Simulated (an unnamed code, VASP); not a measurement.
# AlN in two plane-wave programs

Aim: how closely do two programs agree when they are given the same cell, functional and k mesh? The cell is generated by rule, not measured, and may not be a known phase. Of the first pair: The cell is taken from a series of runs on this material, whose earlier steps may have relaxed, scaled, displaced or heated it; both programs get it as it stands.

Main program and level: unnamed code; plane waves, with VASP 6.6.1 beside it; LDA.

## Step 1: Set-up

It takes space group P4/nmm (No. 129, tetragonal). The conventional cell has a = 3.580 Å, b = 3.580 Å, c = 3.504 Å, α = 90.00°, β = 90.00°, γ = 90.00°. Nearest to Al lie 4 N at 1.88 Å. N has 4 Al at 1.88 Å nearest. Farther neighbours and most contacts between anions are not listed.

## Step 2: VASP: relaxation of cell and atoms, LDA, pair 1

The relaxed volume is the usual yardstick between codes: in a stiff, nearly cubic crystal its relative difference is about their pressure difference at one cell divided by the bulk modulus.

Lines of VASP's logs that name or quote its potential files are left out.

The input, INCAR:

```
SYSTEM = AlN
PREC = Accurate
ENCUT = 600
EDIFF = 1E-07
NELM = 120
ISMEAR = 0
SIGMA = 0.01
LREAL = .FALSE.
ALGO = Normal
GGA = CA
NBANDS = 14
LORBIT = 11
LWAVE = .FALSE.
LCHARG = .FALSE.
ISIF = 3
IBRION = 2
NSW = 80
EDIFFG = -0.005
LASPH = .TRUE.
GGA_COMPAT = .FALSE.
NELMIN = 4
EFERMI = MIDGAP
KPAR = 2
```

The input, POSCAR:

```
AlN
1.0
    3.5795040000      0.0000000000      0.0000000000
    0.0000000000      3.5795040000      0.0000000000
    0.0000000000      0.0000000000      3.5036790000
Al N
2 2
Direct
    0.5000000000      0.5000000000      0.0000000000
    0.0000000000      0.0000000000      0.0000000000
    0.0000000000      0.5000000000      0.8340915364
    0.5000000000      0.0000000000      0.1659084636
```

The input, KPOINTS:

```
Automatic mesh
0
Gamma
6 6 6
0 0 0
```

Potentials, in the order of the species: Al and N (LDA family, release 64).

Command:

```sh
$ mpirun -np 2 vasp_std
```

Numbers of over 12 decimals in the logs are rounded to 6 here.

Output:

```text
[banner, memory and clock lines left out]
running    2 mpi-ranks, on    1 nodes
 distrk:  each k-point on    1 cores,    2 groups
 distr:  one band on    1 cores,    1 groups

 POSCAR found type information on POSCAR AlN
 POSCAR found :  2 types and       4 ions
 LDA part: xc-table for (Slater(with rela. corr.)+CA(PZ))
 , standard interpolation
 POSCAR, INCAR and KPOINTS ok, starting setup
 FFT: planning ... GRIDC
 FFT: planning ... GRID_SOFT
 FFT: planning ... GRID
 WAVECAR not read
 entering main loop
       N       E                     dE             d eps       ncg     rms          rms(c)
DAV:   1     0.541283886291E+02    0.54128E+02   -0.78270E+03  1136   0.111E+03
DAV:   2    -0.314720821345E+02   -0.85600E+02   -0.78187E+02  1620   0.208E+02
DAV:   3    -0.360668332582E+02   -0.45948E+01   -0.45691E+01  1504   0.491E+01
DAV:   4    -0.361020232519E+02   -0.35190E-01   -0.35188E-01  1204   0.523E+00
DAV:   5    -0.361024574475E+02   -0.43420E-03   -0.43418E-03  1450   0.563E-01    0.125E+01
DAV:   6    -0.307137952313E+02    0.53887E+01   -0.14781E+01  1240   0.279E+01    0.447E+00
DAV:   7    -0.305711691301E+02    0.14263E+00   -0.44840E-01  1288   0.519E+00    0.278E+00
DAV:   8    -0.304847153129E+02    0.86454E-01   -0.17160E-01  1258   0.350E+00    0.393E-01
DAV:   9    -0.304818611517E+02    0.28542E-02   -0.17060E-02  1330   0.102E+00    0.236E-01
DAV:  10    -0.304817461411E+02    0.11501E-03   -0.11637E-03  1246   0.287E-01    0.824E-02
DAV:  11    -0.304817507572E+02   -0.46161E-05   -0.25155E-04  1240   0.129E-01    0.377E-02
DAV:  12    -0.304817527422E+02   -0.19850E-05   -0.23523E-05  1324   0.365E-02    0.155E-02
DAV:  13    -0.304817509353E+02    0.18069E-05   -0.59116E-06  1306   0.181E-02    0.234E-03
DAV:  14    -0.304817509490E+02   -0.13738E-07   -0.11142E-07   944   0.284E-03
   1 F= -.30481751E+02 E0= -.30481751E+02  d E =-.304818E+02
[...]
2 F= -.30481237E+02 E0= -.30481237E+02  d E =0.513829E-03
[...]
3 F= -.30482126E+02 E0= -.30482126E+02  d E =-.375062E-03
[...]
4 F= -.30482145E+02 E0= -.30482145E+02  d E =-.193081E-04
[...]
5 F= -.30482188E+02 E0= -.30482188E+02  d E =-.617916E-04
[...]
6 F= -.30482203E+02 E0= -.30482203E+02  d E =-.767068E-04
[...]
7 F= -.30482208E+02 E0= -.30482208E+02  d E =-.821486E-04
 curvature:  -3.50 expect dE=-0.344E-04 dE for cont linesearch -0.109E-06
 trial: gam= 0.40624 g(F)=  0.207E-05 g(S)=  0.776E-05 ort = 0.840E-06 (trialstep = 0.208E+01)
 search vector abs. value=  0.142E-04
 bond charge predicted
       N       E                     dE             d eps       ncg     rms          rms(c)
DAV:   1    -0.304823128298E+02   -0.10466E-03   -0.30866E-03  1132   0.439E-01    0.478E-02
DAV:   2    -0.304822360273E+02    0.76803E-04   -0.12231E-04  1168   0.900E-02    0.185E-02
DAV:   3    -0.304822233399E+02    0.12687E-04   -0.20555E-05  1288   0.346E-02    0.745E-03
DAV:   4    -0.304822208502E+02    0.24898E-05   -0.48548E-06  1282   0.163E-02    0.256E-03
DAV:   5    -0.304822207445E+02    0.10570E-06   -0.56475E-07  1234   0.592E-03    0.124E-03
DAV:   6    -0.304822207287E+02    0.15784E-07   -0.30954E-08   596   0.156E-03
   8 F= -.30482221E+02 E0= -.30482221E+02  d E =-.125690E-04
 trial-energy change:   -0.000013  1 .order   -0.000013   -0.000021   -0.000004
 step:   2.5799(harm=  2.5799)  dis= 0.00005  next Energy=   -30.482221 (dE=-0.131E-04)
 reached required accuracy - stopping structural energy minimisation
```

OUTCAR, selected parts (step 2):

```text
ion  position               nearest neighbor table
   1  0.500  0.500  0.000-   3 1.88   4 1.88   4 1.88   3 1.88   2 2.53   2 2.53   2 2.53   2 2.53

  LATTYP: Found a simple tetragonal cell.
 ALAT       =     3.5795040000
 C/A-ratio  =     0.9788168975

 Subroutine GETGRP returns: Found 16 space group operations
 (whereof  8 operations were pure point group operations)

The static configuration has the point symmetry D_2d.
 The point group associated with its full space group is D_4h.

 Found     40 irreducible k-points:

   k-points           NKPTS =     40   k-points in BZ     NKDIM =     40   number of bands    NBANDS=     14

   dimension x,y,z NGX =    30 NGY =   30 NGZ =   28
   dimension x,y,z NGXF=    60 NGYF=   60 NGZF=   56

   ENCUT  =  600.0 eV  44.10 Ry    6.64 a.u.   7.15  7.15  7.00*2*pi/ulx,y,z

   NELECT =      16.0000    total number of electrons

 k-points in reciprocal lattice and weights: Automatic mesh
   0.00000000  0.00000000  0.00000000       0.005
   0.16666667  0.00000000  0.00000000       0.019
   0.33333333  0.00000000  0.00000000       0.019
   0.50000000  0.00000000  0.00000000       0.009
   0.16666667  0.16666667  0.00000000       0.019
   0.33333333  0.16666667  0.00000000       0.037
   0.50000000  0.16666667  0.00000000       0.019
   0.33333333  0.33333333  0.00000000       0.019
   0.50000000  0.33333333  0.00000000       0.019
[...]
0.50000000  0.33333333  0.50000000       0.019
   0.50000000  0.50000000  0.50000000       0.005

 average (electrostatic) potential at core
       1 -71.3975       2 -71.3975       3 -60.8559       4 -60.8559

 E-fermi :   6.8608

 k-point     1 :       0.0000    0.0000    0.0000
  band No.  band energies     occupation
    ...
      4       0.4833      2.00000
      5       3.8953      2.00000
      6       4.2827      2.00000
      7       4.4904      2.00000
      8       4.4904      2.00000
      9       8.5617      0.00000
     10       9.1838      0.00000
     11      11.8639      0.00000
     12      14.9051      0.00000
     13      17.3788      0.00000
    ...

 k-point     2 :       0.1667    0.0000    0.0000
  band No.  band energies     occupation
    ...
      4       0.6836      2.00000
      5       3.6685      2.00000
      6       4.0634      2.00000
      7       4.1201      2.00000
      8       4.4700      2.00000
      9       9.3292      0.00000
     10       9.8496      0.00000
     11      11.7984      0.00000
     12      14.6861      0.00000
     13      15.7467      0.00000
    ...

 k-point     3 :       0.3333    0.0000    0.0000
  band No.  band energies     occupation
    ...
      4       1.2652      2.00000
      5       2.2840      2.00000
      6       3.2116      2.00000
      7       4.3936      2.00000
      8       4.7291      2.00000
      9      10.6148      0.00000
     10      11.2015      0.00000
     11      11.7497      0.00000
     12      13.7439      0.00000
     13      14.8386      0.00000
    ...

  Total       -0.0007466     -0.0007466     -0.0050923      0.0000000      0.0000000      0.0000000
  in kB       -0.0266718     -0.0266718     -0.1819174      0.0000000      0.0000000      0.0000000
  external PRESSURE =      -0.0784204 kB  Pullay stress =       0.0000000 kB

  energy-cutoff  :      600.00
  volume of cell :       44.85
      direct lattice vectors                 reciprocal lattice vectors
     3.582764084  0.000000000  0.000000000     0.279114108  0.000000000  0.000000000
     0.000000000  3.582764084  0.000000000     0.000000000  0.279114108  0.000000000
    -0.000000000  0.000000000  3.493916301    -0.000000000  0.000000000  0.286211779

 POSITION                                       TOTAL-FORCE (eV/Angst)
 -----------------------------------------------------------------------------------
      1.79138      1.79138      0.00000        -0.000000     -0.000000      0.000000
      0.00000      3.58276      0.00000        -0.000000      0.000000      0.000000
     -0.00000      1.79138      2.90913        -0.000000      0.000000      0.001611
      1.79138      3.58276      0.58479         0.000000     -0.000000     -0.001611
 -----------------------------------------------------------------------------------
    total drift:                                0.000000     -0.000000      0.000000

  FREE ENERGIE OF THE ION-ELECTRON SYSTEM (eV)
  ---------------------------------------------------
  free  energy   TOTEN  =       -30.4822207287 eV

  energy  without entropy=      -30.4822207287  energy(sigma->0) =      -30.48222073

 reached required accuracy - stopping structural energy minimisation

 total charge
# of ion       s       p       d       tot
------------------------------------------
    1        0.361   0.457   0.000   0.817
    2        0.361   0.457   0.000   0.817
    3        1.214   2.592   0.000   3.806
    4        1.214   2.592   0.000   3.806
--------------------------------------------------
tot          3.149   6.097   0.000   9.246

[... 3 further parts left out ...]
```

CONTCAR:

```
AlN
   1.00000000000000
     3.5827640835188634    0.0000000000000000    0.0000000000000000
     0.0000000000000000    3.5827640835188634    0.0000000000000000
    -0.0000000000000000    0.0000000000000000    3.4939163014115677
  Al              N
     2     2
Direct
     0.5000000000000000    0.5000000000000000    0.0000000000000000
     0.0000000000000000    1.0000000000000000    0.0000000000000000
     0.0000000000000000    0.5000000000000000    0.8326270541204400
     0.5000000000000000    1.0000000000000000    0.1673729458795599
```

## Step 3: unnamed code: relaxation of cell and atoms, LDA, pair 1

The unnamed code runs on its PAW soft_1 files.

The same cell, functional (in two slightly different forms) and mesh now go to the unnamed code, which takes its cutoff from its data sets.

The input, input.yaml:

```yaml
crystal:
  lattice:
    - [3.5795036082, 0.0, 0.0]
    - [0.0, 3.5795036082, 0.0]
    - [0.0, 0.0, 3.5036788401]
  atoms:
    - { symbol: Al, position: [0.5, 0.5, 0.0] }
    - { symbol: Al, position: [0.0, 0.0, 0.0] }
    - { symbol: "N", position: [0.0, 0.5, 0.8340915006] }
    - { symbol: "N", position: [0.5, 0.0, 0.1659084994] }
kpoints:
  mp_grid: { grid: [6, 6, 6] }
hamiltonian:
  xc: lda
  pseudopotentials: { kind: paw, paw: { folder: soft_1 }, xc_functional: pbe }
scf:
  occupations: { method: fixed }
output:
  forces: true
  stress: true
  eigenvalues: true
relax:
  adjacent_minimum: "off"
  f_tol: 0.001
  max_steps: 60
  cell: { stress_tol: 0.01 }
```

Command:

```sh
$ dft run input.yaml --threads 4 --pin off --max-ram 10240MiB --backend cpu --events-out ev --progress --plain --runs-dir out
```

Output:

```text
Engine: dft, aarch64-unknown-linux-gnu
Pseudopotentials: kind: paw
Pseudopotential: Al, paw, valence charge 3, recommended cutoff 420 eV (normal), soft_1/Al.paw
Pseudopotential: N, paw, valence charge 5, recommended cutoff 420 eV (normal), soft_1/N.paw
Functional definition: SPW92
  exchange = slater_x
  correlation = pw_c
Crystal: 4 atoms, lattice volume = 44.892 Å³
Basis set: ecut = 420 eV, 879 PW (Γ)
Bands: 12, of which v1, the nominal top of the filled ones, is band 8 counted from 1 (7 counted from 0)
Symmetry: 16 space group operations
Space group: P4/nmm (ITA 129), of the structure as read, at distance tolerance 3.6e-5 Å
k-points: 40 of 216
Non-local potential: Al, projectors of the file, l = 0: 2, l = 1: 2, l = 2: 1
Non-local potential: N, projectors of the file, l = 0: 2, l = 1: 2, l = 2: 1
PAW form: soft (Blöchl's): semilocal exchange-correlation on the pseudo side does not see the compensation charge
PAW frozen core: Al, regenerated for the run's functional, and the local potential with it (the file was generated under x = pbe(κ = 0.804, μ = 0.219515), c = pbe(β = 0.066725))
PAW frozen core: N, regenerated for the run's functional, and the local potential with it (the file was generated under x = pbe(κ = 0.804, μ = 0.219515), c = pbe(β = 0.066725))
PAW one-centre angular grid: Al, 110 points (default); XC on 64 Gauss nodes
PAW one-centre angular grid: N, 110 points (default); XC on 64 Gauss nodes
Initial density: superposition of atomic densities (chi_scale 0.1, normalization cell, long waves kept (reshape's long-wave potential 0.00 eV rms))
Initial wavefunctions: pseudopotential atomic-orbital guess
Functional: x = slater, c = lda
SCF iter   1: F=—  HF=-1780.821628 eV  |F-HF|=—  |Δ(HF+E_count)|=         —  Δρ=1.31e-1  dr2=1.02e1  ethr=3.10e-3  ⟨swp⟩=4.5  Hψ=2649  notcnv=0  defer=54
preconditioner: auto → none  [insulator: Δε(μ)=4.907 eV  Ē_g=13.949 eV  n_scr=6 (ndim 8)  ℏωp=22.2 eV  f_vac=0.000  ε∞_Penn≈3.5]
SCF iter   2: F=—  HF=-1777.966760 eV  |F-HF|=—  |Δ(HF+E_count)|=    2.85e0  Δρ=7.94e-2  dr2=1.86e0  ethr=3.10e-3  ⟨swp⟩=3.1  Hψ=1466  notcnv=0  defer=73
SCF iter   3: F=—  HF=-1777.417076 eV  |F-HF|=—  |Δ(HF+E_count)|=   5.50e-1  Δρ=2.03e-2  dr2=1.20e-1  ethr=3.10e-3  ⟨swp⟩=2.0  Hψ=1059  notcnv=0  defer=68
SCF iter   4: F=—  HF=-1777.367016 eV  |F-HF|=—  |Δ(HF+E_count)|=   5.01e-2  Δρ=2.10e-3  dr2=1.02e-3  ethr=7.48e-4  ⟨swp⟩=2.0  Hψ=673  notcnv=0  defer=79
SCF iter   5: F=—  HF=-1777.366695 eV  |F-HF|=—  |Δ(HF+E_count)|=   3.20e-4  Δρ=3.75e-4  dr2=2.23e-5  ethr=6.40e-6  ⟨swp⟩=2.4  Hψ=831  notcnv=0  defer=80
SCF iter   6: F=—  HF=-1777.366685 eV  |F-HF|=—  |Δ(HF+E_count)|=   1.09e-5  Δρ=5.48e-5  dr2=7.72e-7  ethr=1.39e-7  ⟨swp⟩=2.2  Hψ=807  notcnv=0  defer=10
SCF iter   7: F=-1777.366684 eV  HF=-1777.366684 eV  |F-HF|=5.81e-10  |Δ(HF+E_count)|=   1.84e-7  Δρ=3.69e-6  dr2=2.84e-9  ethr=6.25e-10  ⟨swp⟩=6.7  Hψ=2683  notcnv=0
SCF 1 converged in 7 iterations: F = -1777.366684 eV  dr2 = 2.84e-9
  greatest PAW one-centre occupation: 0.784 electrons in one spin orbital (limit 2), on the N atom at site 3 (counted from 0), in its partial waves of l = 0
relax step   1: F+E_penalty+E_count = -1777.36668434 eV  Δ(F+E_penalty+E_count) = +0.000e0 eV  max|allowed force component| = 1.009e-4 eV/Å  Δτ_max = 0.0000 Å  P = +0.001 GPa  Ω = 44.892 Å³  (7 SCF iters, dr2 threshold 1.00e-7 eV, accepted)
[...]
relax step   2: F+E_penalty+E_count = -1777.36666225 eV  Δ(F+E_penalty+E_count) = +2.208e-5 eV  max|allowed force component| = 2.946e-4 eV/Å  Δτ_max = 0.0001 Å  P = -0.004 GPa  Ω = 44.903 Å³  energy of the carried Pulay correction = -2.236e-5 eV  (4 SCF iters, dr2 threshold 2.87e-10 eV, accepted)
[...]
relax step   3: F+E_penalty+E_count = -1777.36668641 eV  Δ(F+E_penalty+E_count) = -2.416e-5 eV  max|allowed force component| = 2.823e-4 eV/Å  Δτ_max = 0.0000 Å  P = -0.003 GPa  Ω = 44.903 Å³  stress off target by 2.83e-3 GPa  SCF on the basis re-selected at this cell (its energy is not comparable with the rows above)  (4 SCF iters)
basis re-selected at this cell: Δ(F+E_penalty+E_count) = -2.416e-5 eV, ΔP = +0.001 GPa vs the last step (what re-selecting the basis moved, of the pressure what is left beyond the Pulay correction that the steps carried, after the strain that the cell walked since its last selection, with what the two solves' SCF thresholds leave and, on support functions, any second-order correction that the steps lacked; it is no m [...]
SCF converged after 4 iterations
Free energy (F): -1777.366686 eV
Harris-Foulkes:  -1777.366686 eV  (|F-HF|=0.00e0)
Internal energy: -1777.366686 eV  (E = F + TS)
E sigma→0 (E₀):  -1777.366686 eV
Fermi energy:    6.018058 eV
--- Per-component energies (eV) ---
  E_band       = 10.139448
  E_kinetic    = 313.696140
  E_local      = -491.763686  (includes V_loc(G=0)·N_el)
  E_nonlocal   = 92.899486
  E_hartree    = 179.623302
  E_xc         = -195.835566
  E_vxc        = -213.138638  (∫ρ·V_xc dr)
  E_paw        = -1128.967644  (= ΣΔE_a)
  E_vpaw       = -50.802137  (= ΣTr[D̂ρ^β])
  E_aug_tail   = 0.001670  (compensation charges beyond the density's cutoff)
  E_ewald      = -547.291910
  E_core_change = 0.271521  (= ΣΔE_core)
  E_smearing   = -0.000000  (= −TS)
  E_closure    = 0.000000  (closes the sum)
  Σ components = -1777.366686   (vs F -1777.366686, Δ=0.00e0)
--- Forces (eV/Å), atoms counted from 1 ---
  atom   1  Al     0.00000000     0.00000000    -0.00000000
  atom   2  Al     0.00000000     0.00000000    -0.00000000
  atom   3  N      0.00000000     0.00000000     0.00028226
  atom   4  N      0.00000000     0.00000000    -0.00028226
  max |Σ_I F_I| component: 3.47e-17 eV/Å
--- Stress (GPa, compression-positive) ---
       -0.002827       0.000000       0.000000
        0.000000      -0.002827       0.000000
        0.000000       0.000000      -0.002718
  P = ⅓ Tr σ = -0.0028 GPa (-0.028 kbar)
--- Band table (eV; the first three rows and the last of 40) ---
  k-point 0: bands = [... 4 lower, 4.7703, 5.1135, 5.3642, 5.3642, 9.4327, 10.1199, 12.7975, 15.7468]
  k-point 1: bands = [... 4 lower, 3.4263, 5.2781, 5.2781, 5.6682, 10.1426, 10.4382, 13.3380, 15.8648]
  k-point 2: bands = [... 4 lower, 2.2775, 5.0773, 5.0773, 5.3324, 11.3769, 11.8380, 13.9738, 14.8752]
  k-point 39: bands = [... 4 lower, 3.7114, 3.7114, 3.8636, 3.8636, 11.9834, 11.9834, 15.5727, 15.5727]
--- Relaxed structure (2 steps of the walk, 2 accepted, 1 SCFs on fresh bases) ---
  F+E_penalty+E_count = -1777.36668641 eV   max|allowed force component| = 2.823e-4 eV/Å   (the final SCF, on the basis selected at the relaxed cell)
  cell:  # Å, volume = 44.9028 Å³
    - [3.579492, 0.0, 0.0]
    - [0.0, 3.579492, 0.0]
    - [0.0, 0.0, 3.504539]
  atoms:
    - { symbol: Al, position: [0.5, 0.5, 0.0] }
    - { symbol: Al, position: [0, 0.0, 0.0] }
    - { symbol: N, position: [0, 0.5, 0.834131] }
    - { symbol: N, position: [0.5, 0.0, 0.165869] }
```

Elapsed: 1.4 s, on 4 threads of Arm Neoverse V1, shared host; peak memory 0.3 GiB.

## Step 4: Comparison

Known differences besides the potentials themselves: the two LDA forms differ slightly; fixed occupations in the unnamed code, narrow Gaussian smearing in VASP; the cutoff is 420 eV in the unnamed code and 600 eV in VASP; VASP's log shows a relativistic correction to its local exchange, the unnamed code's none; the unnamed code adds a Pulay correction to the stress that steers its cell, VASP none. Total energies have different zeros and are not compared.

Both answers:

```csv
quantity,unnamed code,VASP,difference
volume (Å³),44.90,44.85,+0.12 %
"edge a after relaxation, in the typed setting (Å)",3.579,3.583,-0.09 %
"edge c after relaxation, in the typed setting (Å)",3.505,3.494,+0.30 %
```

## Step 5: unnamed code: relaxation of cell and atoms, LDA, pair 2

The relaxed volume is the usual yardstick between codes: in a stiff, nearly cubic crystal its relative difference is about their pressure difference at one cell divided by the bulk modulus. This pair takes another cell of the material, with 8 atoms against 4 for the pair before.

The cell is taken from a series of runs on this material, whose earlier steps may have relaxed, scaled, displaced or heated it; both programs get it as it stands.

input.yaml, the sections that differ from step 3:

```yaml
crystal:
  lattice:
    - [2.5684569696, -5.2235839004, 0.0]
    - [2.5684569696, 5.2235839004, 0.0]
    - [0.0, 0.0, 3.512295655]
  atoms:
    - { symbol: Al, position: [0.25, 0.25, 0.0] }
    - { symbol: Al, position: [0.75, 0.75, 0.0] }
    - { symbol: Al, position: [0.5, 0.0, 0.0] }
    - { symbol: Al, position: [0.0, 0.5, 0.0] }
    - { symbol: "N", position: [0.8766708075, 0.1233291925, 0.872099888] }
    - { symbol: "N", position: [0.3766708075, 0.6233291925, 0.127900112] }
    - { symbol: "N", position: [0.1233291925, 0.8766708075, 0.127900112] }
    - { symbol: "N", position: [0.6233291925, 0.3766708075, 0.872099888] }
kpoints:
  mp_grid: { grid: [6, 6, 8] }
# hamiltonian, scf, output, relax: as in step 3
```

Output:

```text
[...]
Crystal: 8 atoms, lattice volume = 94.246 Å³
Basis set: ecut = 420 eV, 1859 PW (Γ)
Bands: 24, of which v1, the nominal top of the filled ones, is band 16 counted from 1 (15 counted from 0)
Symmetry: 8 space group operations
[...]
k-points: 65 of 288
[...]
- [2.568475, 5.223637, 0.0]
    - [0.0, 0.0, 3.513254]
  atoms:
    - { symbol: Al, position: [0.25, 0.25, 0] }
    - { symbol: Al, position: [0.750000, 0.750000, 0] }
    - { symbol: Al, position: [0.5, 0.0, 0] }
    - { symbol: Al, position: [0.0, 0.5, 0] }
    - { symbol: N, position: [0.876670, 0.123330, 0.872152] }
    - { symbol: N, position: [0.376670, 0.623330, 0.127848] }
    - { symbol: N, position: [0.123330, 0.876670, 0.127848] }
    - { symbol: N, position: [0.623330, 0.376670, 0.872152] }
[key lines of the parts left out:]
SCF converged after 5 iterations
Free energy (F): -3553.518060 eV
Fermi energy:    6.130280 eV
P = ⅓ Tr σ = 0.0011 GPa (0.011 kbar)
```

Elapsed: 9.3 s, on 4 threads of Arm Neoverse V1, shared host; peak memory 0.44 GiB.

(Continued in part 2 of 2.)

[Lines on the potential files, build, host, timing and source positions are cut from VASP's logs without a mark.]

[Logs are printed without paths, hosts, clocks, repeated set-up lines and the standing remarks that a program may print on its own settings, such as how far it seeks lower states.]

[Hosts, paths, dates, database ids (printed as entryN), source tags and the programs' standing remarks are cut or masked in the printed files.]

[VASP runs that did not converge can be left out without a line of their own.]
